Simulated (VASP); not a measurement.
Cu5C2, 7 atoms in the cell. The cell holds a slab with vacuum, 7 atoms: a = 2.556 Å, b = 2.556 Å, c = 25.348 Å, α = 90.00°, β = 90.00°, γ = 120.00°. The cell was built by a generator and needn't be a form met in nature.

```yaml
Program: VASP 6.6.1
Task: single point
Functional: LDA
Potentials_or_basis: VASP PAW LDA potentials, release 64 (Cu, C)
Cutoff: 520 eV
k_mesh: 12 × 12 × 1
Occupations: fermi-dirac, width 0.05 eV
Spin: no spin polarisation
Further_INCAR_settings: ALGO = Normal; EDIFF = 1e-06
```

Potentials or basis: VASP PAW LDA potentials, release 64 (Cu, C).

Command:

```sh
$ cat potpaw_LDA.64/Cu/POTCAR potpaw_LDA.64/C/POTCAR > POTCAR
$ mpirun -np 1 vasp_std > vasp.out
```

Hardware: 1 thread of Intel(R) Xeon(R) Platinum 8488C (Sapphire Rapids) (shared host).

Q: Estimate the wall time of this run.

A: It took 3 min on 1 thread of Intel(R) Xeon(R) Platinum 8488C (Sapphire Rapids), with other jobs on the host, peak memory 0.25 GiB. Counts: scf iterations 28, k points 19.
